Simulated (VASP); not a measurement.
# CdTe (F-43m): a series in a change of volume

How do the elastic response and the band edges of CdTe follow a change of volume?

Calculated with VASP 6.6.1; LDA; plane waves and PAW (Cd, Te), in the first sound run; inputs show where later runs differ.

## 1. The starting structure

It takes space group F-43m (No. 216, cubic). The conventional cell has a = 6.481 Å, b = 6.481 Å, c = 6.481 Å, α = 90.00°, β = 90.00°, γ = 90.00°. Nearest to Cd lie 4 Te at 2.81 Å. Nearest to Te lie 4 Cd at 2.81 Å. Farther neighbours and most contacts between anions are not listed.

## 2. Relax the crystal, LDA

The series starts from the cell that this level prefers, so that zero strain is near zero stress.

This step took 2 runs in a row; the last is shown.

Level: LDA; plane waves and PAW (Cd, Te).

The input, INCAR:

```
SYSTEM = CdTe
PREC = Accurate
ENCUT = 450
EDIFF = 1E-07
NELM = 120
ISMEAR = 0
SIGMA = 0.02
LREAL = .FALSE.
ALGO = Normal
GGA = CA
NBANDS = 15
LASPH = .TRUE.
LORBIT = 11
LWAVE = .FALSE.
LCHARG = .FALSE.
KPAR = 16
IBRION = 2
NSW = 40
ISIF = 3
EDIFFG = -0.005
POTIM = 0.4
```

The input, POSCAR:

```
CdTe
1.0
    0.0000000000      3.2089821091      3.2089821091
    3.2089821091      0.0000000000      3.2089821091
    3.2089821091      3.2089821091      0.0000000000
Cd Te
1 1
Direct
    0.0000000000      0.0000000000      0.0000000000
    0.2500000000      0.2500000000      0.2500000000
```

The input, KPOINTS:

```
Automatic mesh
0
Gamma
8 8 8
0 0 0
```

PAW data sets: Cd and Te (LDA family, release 64).

Launch:

```
mpirun -np 16 vasp_std
```

The program printed:

```text
[banner, memory and clock lines left out]
running   16 mpi-ranks, on    1 nodes
[...]
|                                                                             |
|           W    W    AA    RRRRR   N    N  II  N    N   GGGG   !!!           |
|           W    W   A  A   R    R  NN   N  II  NN   N  G    G  !!!           |
|           W    W  A    A  R    R  N N  N  II  N N  N  G       !!!           |
|           W WW W  AAAAAA  RRRRR   N  N N  II  N  N N  G  GGG   !            |
|           WW  WW  A    A  R   R   N   NN  II  N   NN  G    G                |
|           W    W  A    A  R    R  N    N  II  N    N   GGGG   !!!           |
|                                                                             |
|     For optimal performance we recommend to set                             |
|       NCORE = 2 up to number-of-cores-per-socket                            |
|     NCORE specifies how many cores store one orbital (NPAR=cpu/NCORE).      |
|     This setting can greatly improve the performance of VASP for DFT.       |
[...]
DAV:   4    -0.629292908154E+01   -0.35194E-01   -0.35191E-01  1298   0.418E+00
[...]
DAV:  11    -0.605062394989E+01   -0.39073E-05   -0.20771E-05  1089   0.409E-02    0.319E-02
DAV:  12    -0.605062297955E+01    0.97034E-06   -0.21116E-06   998   0.121E-02    0.158E-02
DAV:  13    -0.605062291535E+01    0.64203E-07   -0.55036E-07  1017   0.340E-03
   1 F= -.60506229E+01 E0= -.60506229E+01  d E =-.605062E+01
[...]
N       E                     dE             d eps       ncg     rms          rms(c)
DAV:   1    -0.605075524936E+01   -0.13227E-03   -0.24533E-03  1038   0.600E-01    0.856E-02
DAV:   2    -0.605063910093E+01    0.11615E-03   -0.29544E-04  1003   0.256E-01    0.277E-02
DAV:   3    -0.605062797634E+01    0.11125E-04   -0.24067E-05  1017   0.491E-02    0.231E-02
DAV:   4    -0.605062611640E+01    0.18599E-05   -0.28907E-06   989   0.124E-02    0.382E-03
DAV:   5    -0.605062602084E+01    0.95560E-07   -0.28256E-07   946   0.684E-03
   2 F= -.60506260E+01 E0= -.60506260E+01  d E =-.310550E-05
 trial-energy change:   -0.000003  1 .order   -0.000004   -0.000013    0.000004
 step:   0.6571(harm=  0.7447)  dis= 0.00000  next Energy=    -6.050627 (dE=-0.391E-05)
 reached required accuracy - stopping structural energy minimisation
```

Run time: 4 s. Hardware: 16 MPI ranks of Intel Xeon 6975P-C (Granite Rapids), shared host; peak memory 3 GiB; 55 s of CPU time.

The logs omit lines about the potential files and the build; timing stands in the text.

OUTCAR, selected parts (step 2):

```text
  Total        0.0051086      0.0051086      0.0051086      0.0000000     -0.0000000     -0.0000000
  in kB        0.1239534      0.1239534      0.1239534      0.0000000     -0.0000000     -0.0000000
  external PRESSURE =       0.1239534 kB  Pullay stress =       0.0000000 kB

 POSITION                                       TOTAL-FORCE (eV/Angst)
 -----------------------------------------------------------------------------------
      0.00000      0.00000      0.00000         0.000000     -0.000000     -0.000000
      1.60403      1.60403      1.60403        -0.000000      0.000000      0.000000
 -----------------------------------------------------------------------------------
    total drift:                                0.000000      0.000000      0.000000

  FREE ENERGIE OF THE ION-ELECTRON SYSTEM (eV)
  ---------------------------------------------------
  free  energy   TOTEN  =        -6.0506260208 eV

  energy  without entropy=       -6.0506260208  energy(sigma->0) =       -6.05062602

 reached required accuracy - stopping structural energy minimisation

[... 3 further parts left out ...]
[key lines of the parts left out:]
E-fermi :   2.5537
```

Read from the output:

- energy(sigma→0) of the program: -6.0506 eV
- stress, compression positive: xx, yy, zz 0.01, 0.01, 0.01 GPa
- volume: 66.032 Å³
- ionic steps: 2

## 3. Relax at fixed volume, LDA

One member in full: the volume is scaled by 1.06, and the cell is held.

Level: LDA; plane waves and PAW (Cd, Te).

INCAR, as its differences from that of step 2:

```diff
@@ -15,7 +15,8 @@
 LCHARG = .FALSE.
-KPAR = 16
+KPAR = 4
 IBRION = 2
 NSW = 40
-ISIF = 3
-EDIFFG = -0.005
+ISIF = 2
+EDIFFG = -0.004
 POTIM = 0.4
+MAXMIX = 40
```

The input, POSCAR:

```
CdTe
1.0
    0.0000000000      3.2709783885      3.2709783885
    3.2709783885      0.0000000000      3.2709783885
    3.2709783885      3.2709783885      0.0000000000
Cd Te
1 1
Direct
    0.0000000000      0.0000000000      0.0000000000
    0.2500000000      0.2500000000      0.2500000000
```

KPOINTS is that of step 2.

Launch:

```
mpirun -np 4 vasp_std
```

The program printed:

```text
[banner, memory and clock lines left out]
running    4 mpi-ranks, on    1 nodes
[...]
LDA part: xc-table for (Slater(with rela. corr.)+CA(PZ))
 , standard interpolation
 POSCAR, INCAR and KPOINTS ok, starting setup
[...]
entering main loop
       N       E                     dE             d eps       ncg     rms          rms(c)
DAV:   1     0.964744011664E+02    0.96474E+02   -0.76807E+03   878   0.928E+02
DAV:   2    -0.260017153281E+01   -0.99075E+02   -0.94792E+02  1024   0.241E+02
DAV:   3    -0.622980423545E+01   -0.36296E+01   -0.36232E+01  1038   0.485E+01
DAV:   4    -0.626513827801E+01   -0.35334E-01   -0.35332E-01  1319   0.419E+00
[...]
DAV:  11    -0.602242770253E+01   -0.43533E-05   -0.17679E-05  1038   0.323E-02    0.279E-02
DAV:  12    -0.602242690387E+01    0.79866E-06   -0.16829E-06  1032   0.903E-03    0.148E-02
DAV:  13    -0.602242686930E+01    0.34566E-07   -0.37469E-07  1024   0.271E-03
   1 F= -.60224269E+01 E0= -.60224269E+01  d E =-.602243E+01
[...]
reached required accuracy - stopping structural energy minimisation
```

Elapsed: 3.2 s, on 4 MPI ranks; peak memory 0.63 GiB; 11 s of CPU time.

Parts of OUTCAR (step 3):

```text
  Total       -1.0289344     -1.0289344     -1.0289344      0.0000000      0.0000000     -0.0000000
  in kB      -23.5524053    -23.5524053    -23.5524053      0.0000000      0.0000000     -0.0000000
  external PRESSURE =     -23.5524053 kB  Pullay stress =       0.0000000 kB

 POSITION                                       TOTAL-FORCE (eV/Angst)
 -----------------------------------------------------------------------------------
      0.00000      0.00000      0.00000        -0.000000     -0.000000     -0.000000
      1.63549      1.63549      1.63549         0.000000      0.000000      0.000000
 -----------------------------------------------------------------------------------
    total drift:                               -0.000000     -0.000000     -0.000000

  FREE ENERGIE OF THE ION-ELECTRON SYSTEM (eV)
  ---------------------------------------------------
  free  energy   TOTEN  =        -6.0224268693 eV

  energy  without entropy=       -6.0224268693  energy(sigma->0) =       -6.02242687

[... 2 parts as in an earlier step ...]

[... 2 further parts left out ...]
[key lines of the parts left out:]
E-fermi :   1.9811
```

Read from the output:

```
energy(sigma→0) of the program : -6.0224 eV
stress, compression positive   : xx, yy, zz -2.36, -2.36, -2.36 GPa
ionic steps                    : 1
```

## 4. Band edges, TB-mBJ with spin-orbit coupling

Short lines in KPOINTS_OPT sample the zone centre along and across the axis, for masses, and the other valleys.

Level: TB-mBJ, spin-orbit coupling; plane waves and PAW (Cd, Te).

The input, INCAR:

```
SYSTEM = CdTe
PREC = Accurate
ENCUT = 450
EDIFF = 1E-06
NELM = 150
ISMEAR = 0
SIGMA = 0.02
LREAL = .FALSE.
ALGO = Normal
METAGGA = MBJ
LASPH = .TRUE.
LNONCOLLINEAR = .TRUE.
MAGMOM = 0 0 0 0 0 0
NBANDS = 28
GGA_COMPAT = .FALSE.
LSORBIT = .TRUE.
LWAVE = .FALSE.
LCHARG = .FALSE.
KPAR = 4
```

POSCAR is that of step 3.

The input, KPOINTS:

```
Automatic mesh
0
Gamma
7 7 7
0 0 0
```

The input, KPOINTS_OPT:

```
Line mode
6
Line-mode
Reciprocal
  0.00000000   0.00000000   0.00000000
  0.02602962   0.02602962  -0.00000000

  0.00000000   0.00000000   0.00000000
 -0.00000000  -0.02602962  -0.02602962

  0.31000000   0.31000000   0.00000000
  0.50000000   0.50000000   0.00000000

  0.00000000   0.31000000   0.31000000
  0.00000000   0.50000000   0.50000000

  0.45000000   0.45000000   0.45000000
  0.50000000   0.50000000   0.50000000

  0.45000000   0.00000000   0.00000000
  0.50000000   0.00000000   0.00000000

  0.42500000   0.42500000   0.00000000
  0.42500000   0.45102962   0.02602962

  0.50000000   0.50000000   0.50000000
  0.48159428   0.51840572   0.50000000
```

Launch:

```
mpirun -np 4 vasp_ncl
```

The program printed:

```text
[banner, memory and clock lines left out]
running    4 mpi-ranks, on    1 nodes
[...]
|                                                                             |
|               ----> ADVICE to this user running VASP <----                  |
|                                                                             |
|     You enforced a specific xc type in the INCAR file but a different       |
|     [... a line on the potential file left out ...]
|     I HOPE YOU KNOW WHAT YOU ARE DOING!                                     |
|                                                                             |

 LDA part: xc-table for (None), standard interpolation
 POSCAR, INCAR and KPOINTS ok, starting setup
[...]
entering main loop
       N       E                     dE             d eps       ncg     rms          rms(c)
DAV:   1    -0.466677333488E+02   -0.46668E+02   -0.74914E+03  1688   0.993E+02
DAV:   2    -0.152067946979E+03   -0.10540E+03   -0.10171E+03  1876   0.268E+02
DAV:   3    -0.156871174303E+03   -0.48032E+01   -0.47743E+01  1968   0.579E+01
DAV:   4    -0.156927383154E+03   -0.56209E-01   -0.56185E-01  1988   0.556E+00
[...]
DAV:  42    -0.155579635091E+03    0.19558E-05   -0.10906E-11   864   0.252E-05    0.147E-05
DAV:  43    -0.155579631641E+03    0.34503E-05   -0.82439E-12   864   0.189E-05    0.233E-06
DAV:  44    -0.155579630848E+03    0.79303E-06   -0.27010E-12   864   0.136E-05
   1 F= -.15557963E+03 E0= -.15557963E+03  d E =-.405880E-11  mag=    -0.0000     0.0000    -0.0000
 Start KPOINTS_OPT (optional k-point list driver)
k-point batch [1-30\48]
       N       E                     dE             ncg
DAV:   1     0.130210222676E+04   -0.62356E+04     1696
DAV:   2    -0.188866208039E+04   -0.31908E+04     1892
DAV:   3    -0.203724701592E+04   -0.14858E+03     1920
DAV:   4    -0.203918203026E+04   -0.19350E+01     2200
DAV:   5    -0.203920564337E+04   -0.23613E-01     1908
DAV:   6    -0.203920638996E+04   -0.74659E-03     2112
DAV:   7    -0.203920641513E+04   -0.25165E-04     1904
DAV:   8    -0.203920641620E+04   -0.10776E-05     1500
DAV:   9    -0.203920641626E+04   -0.59245E-07     1200
k-point batch [31-48\48]
       N       E                     dE             ncg
DAV:   1     0.565093673613E+04   -0.72782E+04     1024
DAV:   2     0.377794116055E+04   -0.18730E+04     1112
DAV:   3     0.369362762430E+04   -0.84314E+02     1208
DAV:   4     0.369275348399E+04   -0.87414E+00     1256
DAV:   5     0.369273602394E+04   -0.17460E-01     1156
DAV:   6     0.369273541516E+04   -0.60878E-03     1240
DAV:   7     0.369273538948E+04   -0.25681E-04     1140
DAV:   8     0.369273538835E+04   -0.11298E-05      960
DAV:   9     0.369273538830E+04   -0.52654E-07      744
```

The job ended after 84 s (4 MPI ranks; peak memory 1.8 GiB; 5.5 min of CPU time).

OUTCAR, selected parts (step 4):

```text
  LATTYP: Found a face centered cubic cell.
 ALAT       =     6.5419567770

 Subroutine GETGRP returns: Found 24 space group operations
 (whereof 24 operations were pure point group operations)

The static configuration has the point symmetry T_d .

 Found     30 irreducible k-points:

   k-points           NKPTS =     30   k-points in BZ     NKDIM =     30   number of bands    NBANDS=     28

   dimension x,y,z NGX =    32 NGY =   32 NGZ =   32
   dimension x,y,z NGXF=    64 NGYF=   64 NGZF=   64

   ENCUT  =  450.0 eV  33.07 Ry    5.75 a.u.   8.00  8.00  8.00*2*pi/ulx,y,z

   NELECT =      18.0000    total number of electrons

 E-fermi :   2.6182

 k-point     1 :       0.0000    0.0000    0.0000
  band No.  band energies     occupation
    ...
     14       1.7249      1.00000
     15       2.5367      1.00000
     16       2.5367      1.00000
     17       2.5367      1.00000
     18       2.5367      1.00000
     19       4.0150      0.00000
     20       4.0150      0.00000
     21       7.2725      0.00000
     22       7.2725      0.00000
     23       7.5591      0.00000
    ...

 k-point     2 :       0.1429    0.0000    0.0000
  band No.  band energies     occupation
    ...
     14       1.0334      1.00000
     15       1.9532      1.00000
     16       1.9532      1.00000
     17       2.3807      1.00000
     18       2.3947      1.00000
     19       4.7806      0.00000
     20       4.7806      0.00000
     21       7.4807      0.00000
     22       7.4807      0.00000
     23       7.6586      0.00000
    ...

  Total      -15.0089794    -15.0089794    -15.0089794      0.0000000      0.0000000     -0.0000000
  in kB     -343.5569393   -343.5569393   -343.5569393      0.0000000      0.0000000     -0.0000000
  external PRESSURE =    -343.5569393 kB  Pullay stress =       0.0000000 kB

 POSITION                                       TOTAL-FORCE (eV/Angst)
 -----------------------------------------------------------------------------------
      0.00000      0.00000      0.00000        -0.000000     -0.000000     -0.000000
      1.63549      1.63549      1.63549         0.000000      0.000000      0.000000
 -----------------------------------------------------------------------------------
    total drift:                                0.000000      0.000000      0.000000

  FREE ENERGIE OF THE ION-ELECTRON SYSTEM (eV)
  ---------------------------------------------------
  free  energy   TOTEN  =      -155.5796308480 eV

  energy  without entropy=     -155.5796308480  energy(sigma->0) =     -155.57963085

 Spin-Orbit-Coupling matrix elements
 Ion:    1  E_soc:     -0.0565306
 Ion:    2  E_soc:     -0.1887495

[... 1 part as in an earlier step ...]

[... 7 further parts left out ...]
```

## 5. Band edges, r2SCAN

Short lines in KPOINTS_OPT sample the zone centre along and across the axis, for masses, and the other valleys.

Level: r2SCAN; plane waves and PAW (Cd, Te).

The input, INCAR:

```
SYSTEM = CdTe
PREC = Accurate
ENCUT = 450
EDIFF = 1E-06
NELM = 100
ISMEAR = 0
SIGMA = 0.02
LREAL = .FALSE.
ALGO = Normal
METAGGA = R2SCAN
LASPH = .TRUE.
NBANDS = 14
LWAVE = .FALSE.
LCHARG = .FALSE.
KPAR = 4
```

POSCAR is that of step 4.

KPOINTS is that of step 4.

KPOINTS_OPT is that of step 4.

Launch:

```
mpirun -np 4 vasp_std
```

The program printed:

```text
[banner, memory and clock lines left out]
running    4 mpi-ranks, on    1 nodes
[...]
[... a notice as in an earlier step ...]

 LDA part: xc-table for (None), standard interpolation
 POSCAR, INCAR and KPOINTS ok, starting setup
[...]
entering main loop
       N       E                     dE             d eps       ncg     rms          rms(c)
DAV:   1    -0.695935941088E+03   -0.69594E+03   -0.79092E+03   576   0.101E+03
DAV:   2    -0.791708967654E+03   -0.95773E+02   -0.92478E+02   662   0.256E+02
DAV:   3    -0.795193246391E+03   -0.34843E+01   -0.34790E+01   680   0.515E+01
DAV:   4    -0.795220019389E+03   -0.26773E-01   -0.26772E-01   802   0.419E+00
[...]
DAV:  12    -0.790732586040E+03   -0.63058E-05   -0.54034E-05   626   0.984E-02    0.279E-02
DAV:  13    -0.790732588390E+03   -0.23493E-05   -0.10109E-05   602   0.303E-02    0.615E-03
DAV:  14    -0.790732588670E+03   -0.28051E-06   -0.86671E-07   364   0.142E-02
   1 F= -.79073259E+03 E0= -.79073259E+03  d E =-.724236E-15
 Start KPOINTS_OPT (optional k-point list driver)
k-point batch [1-20\48]
       N       E                     dE             ncg
DAV:   1     0.652393991423E+03   -0.33474E+04      560
DAV:   2    -0.144119555790E+04   -0.20936E+04      662
DAV:   3    -0.152268585561E+04   -0.81490E+02      614
DAV:   4    -0.152333553795E+04   -0.64968E+00      796
DAV:   5    -0.152333838314E+04   -0.28452E-02      620
DAV:   6    -0.152333847220E+04   -0.89060E-04      780
DAV:   7    -0.152333847256E+04   -0.36899E-06      474
[...]
k-point batch [41-48\48]
       N       E                     dE             ncg
DAV:   1     0.545043812410E+04   -0.34967E+04      232
DAV:   2     0.465940312217E+04   -0.79104E+03      248
DAV:   3     0.462970525951E+04   -0.29698E+02      302
DAV:   4     0.462947609831E+04   -0.22916E+00      306
DAV:   5     0.462947549622E+04   -0.60209E-03      290
DAV:   6     0.462947548688E+04   -0.93395E-05      320
DAV:   7     0.462947548681E+04   -0.77331E-07      208
```

The job ended after 13 s (4 MPI ranks; peak memory 0.77 GiB).

From OUTCAR (step 5):

```text
  Total        0.0663245      0.0663245      0.0663245      0.0000000      0.0000000     -0.0000000
  in kB        1.5181739      1.5181739      1.5181739      0.0000000      0.0000000     -0.0000000
  external PRESSURE =       1.5181739 kB  Pullay stress =       0.0000000 kB

 POSITION                                       TOTAL-FORCE (eV/Angst)
 -----------------------------------------------------------------------------------
      0.00000      0.00000      0.00000         0.000000      0.000000      0.000000
      1.63549      1.63549      1.63549        -0.000000     -0.000000     -0.000000
 -----------------------------------------------------------------------------------
    total drift:                               -0.000003     -0.000003     -0.000003

  FREE ENERGIE OF THE ION-ELECTRON SYSTEM (eV)
  ---------------------------------------------------
  free  energy   TOTEN  =      -790.7325886701 eV

  energy  without entropy=     -790.7325886701  energy(sigma->0) =     -790.73258867

[... 1 part as in an earlier step ...]

[... 2 further parts left out ...]
[key lines of the parts left out:]
E-fermi :   2.0431
```

Numbers from this step:

* energy(sigma→0) of the program: -790.7326 eV
* stress, compression positive: xx, yy, zz 0.15, 0.15, 0.15 GPa

The run ends at a pressure of 0.15 GPa.

(Part 1 of 2 ends here.)

[Lines on the potential files, build, host, timing and source positions are cut from VASP's logs without a mark.]

[Logs are printed without paths, hosts, clocks, repeated set-up lines and the standing remarks that a program may print on its own settings, such as how far it seeks lower states.]

[Hosts, paths, dates, database ids (printed as entryN), source tags and the programs' standing remarks are cut or masked in the printed files.]

[In band tables of VASP the shares of atoms and orbitals are scaled to a sum of 1 inside the atoms' spheres.]
